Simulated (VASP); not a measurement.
Level of theory: PBEsol GGA, VASP's PBE PAW potentials (set 64) (plane waves; VASP).

VASP input:

File KPOINTS:
```
Automatic mesh
0
Gamma
15 15 15
0 0 0
```

POSCAR:
```
GaP
1
   -0.0000000000     2.7164457347     2.7164457347
    2.7164457347     0.0000000000     2.7164457347
    2.7164457347     2.7164457347     0.0000000000
Ga P
1 1
Direct
  0.0000000000   0.0000000000   0.0000000000
  0.2500000000   0.2500000000   0.2500000000
```

### INCAR
```
NEDOS  =  1001   # DOS grid
LMAXMIX  =  4
LCHARG  =  .FALSE.
ALGO  =  Normal
LWAVE  =  .FALSE.
ENCUT  =  400   # plane-wave cut-off (eV)
LASPH  =  .TRUE.
NBANDS  =  39
NELM  =  100   # most electronic steps
EDIFF  =  1E-7   # SCF stop (eV)
ISMEAR  =  0
PREC  =  Accurate
LREAL  =  .FALSE.
CSHIFT  =  0.1
SIGMA  =  0.01   # width (eV)
SYSTEM  =  GaP
GGA  =  PS   # PBEsol
LOPTICS  =  .TRUE.
```

POTCAR, in this order: Ga_d P (PBE.64 set). Program: vasp_std.

The resulting files:

### OSZICAR
```
       N       E                     dE             d eps       ncg     rms          rms(c)
DAV:   1     0.124541209623E+03    0.12454E+03   -0.53936E+03 12450   0.577E+02
DAV:   2     0.345239977371E+01   -0.12109E+03   -0.10510E+03  9911   0.222E+02
DAV:   3    -0.996517571238E+01   -0.13418E+02   -0.13217E+02 11403   0.432E+01
DAV:   4    -0.102088294102E+02   -0.24365E+00   -0.24352E+00 11114   0.599E+00
DAV:   5    -0.102100368575E+02   -0.12074E-02   -0.12074E-02 11127   0.424E-01    0.416E+00
DAV:   6    -0.996624275383E+01    0.24379E+00   -0.11737E-01 13816   0.468E+00    0.271E+00
DAV:   7    -0.992545584478E+01    0.40787E-01   -0.29137E-02 11101   0.812E-01    0.991E-01
DAV:   8    -0.992240422101E+01    0.30516E-02   -0.66327E-03 11003   0.425E-01    0.169E-01
DAV:   9    -0.992255712416E+01   -0.15290E-03   -0.49785E-04 11030   0.137E-01    0.850E-02
DAV:  10    -0.992256870090E+01   -0.11577E-04   -0.20039E-05 11174   0.213E-02    0.408E-02
DAV:  11    -0.992259053715E+01   -0.21836E-04   -0.99530E-06 10849   0.154E-02    0.763E-03
DAV:  12    -0.992259083489E+01   -0.29774E-06   -0.28928E-07 12062   0.189E-03    0.364E-03
DAV:  13    -0.992259091769E+01   -0.82794E-07   -0.72250E-08 10730   0.106E-03
   1 F= -.99225909E+01 E0= -.99225909E+01  d E =-.113665E-37
 imaginary and real dielectric function
```

### OUTCAR
```
------------------------ aborting loop because EDIFF is reached ----------------------------------------
  FORCE on cell =-STRESS in cart. coord.  units (eV):
  Direction    XX          YY          ZZ          XY          YZ          ZX
  --------------------------------------------------------------------------------------
  Total        0.0004006      0.0004006      0.0004006     -0.0000000      0.0000000     -0.0000000
  in kB        0.0160101      0.0160101      0.0160101     -0.0000000      0.0000000     -0.0000000
  external PRESSURE =       0.0160101 kB  Pullay stress =       0.0000000 kB
  volume of cell :       40.09
      direct lattice vectors                 reciprocal lattice vectors
     0.000000000  2.716445735  2.716445735    -0.184064049  0.184064049  0.184064049
     2.716445735  0.000000000  2.716445735     0.184064049 -0.184064049  0.184064049
     2.716445735  2.716445735  0.000000000     0.184064049  0.184064049 -0.184064049
  FREE ENERGIE OF THE ION-ELECTRON SYSTEM (eV)
  ---------------------------------------------------
  free  energy   TOTEN  =        -9.9225909177 eV

  energy  without entropy=       -9.9225909177  energy(sigma->0) =       -9.92259092

 plasma frequency squared (from intraband transitions) (eV^2)
  --------------------------------------------------------------------------------------
       0.000      -0.000       0.000
      -0.000       0.000      -0.000
       0.000      -0.000       0.000

 plasma frequency squared (from interband transitions, int dw w eps(2)(w)) (eV^2)
  --------------------------------------------------------------------------------------
     316.321       0.000       0.000      -0.000      -0.000       0.000
       0.000       0.000     316.321       0.000       0.000       0.000
      -0.000      -0.000       0.000      -0.000     316.321       0.000
```
(Selected blocks of OUTCAR.)

File OUTCAR:
```
 val. band max:        4.6663956673   @ k =   0.0000   0.0000   0.0000

 cond. band min:       6.1329372411   @ k =   0.4000   0.4000   0.0000


 Fermi energy:         4.7530940470

 k-point     1 :       0.0000    0.0000    0.0000
  band No.  band energies     occupation
      1      -9.8880      2.00000
      2      -9.8880      2.00000
      3      -9.8880      2.00000
      4      -9.7841      2.00000
      5      -9.7841      2.00000
      6      -7.9313      2.00000
      7       4.6664      2.00000
      8       4.6664      2.00000
      9       4.6664      2.00000
     10       6.4968      0.00000
     11       8.4915      0.00000
     12       8.4915      0.00000
     13       8.4915      0.00000
     14      13.2755      0.00000
     15      14.4533      0.00000
     16      14.4533      0.00000
     17      16.9945      0.00000
     18      16.9945      0.00000
     19      16.9945      0.00000
     20      20.2497      0.00000
     21      29.5067      0.00000
     22      29.5067      0.00000
     23      29.5067      0.00000
     24      32.1212      0.00000
     25      32.1212      0.00000
     26      32.1212      0.00000
     27      32.6487      0.00000
     28      32.6487      0.00000
     29      34.2165      0.00000
     30      34.2165      0.00000
     31      34.2165      0.00000
     32      42.8279      0.00000
     33      44.5235      0.00000
     34      44.5235      0.00000
     35      46.0565      0.00000
     36      46.0565      0.00000
     37      46.0565      0.00000
     38      47.9355      0.00000
     39      47.9358      0.00000

 k-point     2 :       0.0667    0.0000    0.0000
  band No.  band energies     occupation
      1      -9.8925      2.00000
      2      -9.8866      2.00000
      3      -9.8866      2.00000
      4      -9.7842      2.00000
      5      -9.7842      2.00000
      6      -7.8720      2.00000
      7       4.0231      2.00000
      8       4.5916      2.00000
      9       4.5916      2.00000
...
```

The compound is GaP in the zinc blende structure. It was relaxed first.
